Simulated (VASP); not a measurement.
Here is a VASP 6.6.1 calculation.

File INCAR:

```
PREC = Accurate
ENCUT = 520
EDIFF = 1E-6
ISMEAR = -1
SIGMA = 0.02
LREAL = F
LASPH = T
NELM = 100
ALGO = Normal
ISIF = 2
LWAVE = F
LCHARG = F
GGA = PE
NBANDS = 21
```

The input KPOINTS:

```
regular mesh
0
Gamma
  12 12 4
```

The input POSCAR:

```
ZnAs2C
1.0
    3.5922618386      0.0000000000      0.0000000000
   -1.7961309193      3.1109900093      0.0000000000
    0.0000000000      0.0000000000      6.1809852877
Zn C As
1 1 2
Direct
    0.3333333333      0.6666666667      0.0066982408
    0.6666666667      0.3333333333      0.5142215090
    0.3333333333      0.6666666667      0.3980888490
    0.6666666667      0.3333333333      0.8309914013
```

Potentials or basis: VASP PAW PBE potentials, release 64 (Zn, C, As).

The run is started by

```sh
$ cat potpaw_PBE.64/Zn/POTCAR potpaw_PBE.64/C/POTCAR potpaw_PBE.64/As/POTCAR > POTCAR
$ mpirun -np 1 vasp_std > vasp.out
```

Question: What does it give for the band gap on the k mesh?

Answer: None (metal or under the smearing width).

Question: What does it give for the largest force?

Answer: 0.221 eV/Å.

Question: Estimate the pressure.

Answer: 3.1 GPa.

Forces in eV/Å, atoms in the order of the input:
```
Zn   0.000  0.000  0.199
C    0.000  0.000 -0.221
As   0.000  0.000  0.146
As   0.000  0.000 -0.123
```

Timing: the PBE single point behind this (4 atoms in its input) took 50 s (wall time) on one MPI rank of Intel Xeon Platinum 8488C (Sapphire Rapids). The host was shared, so the time is rough.
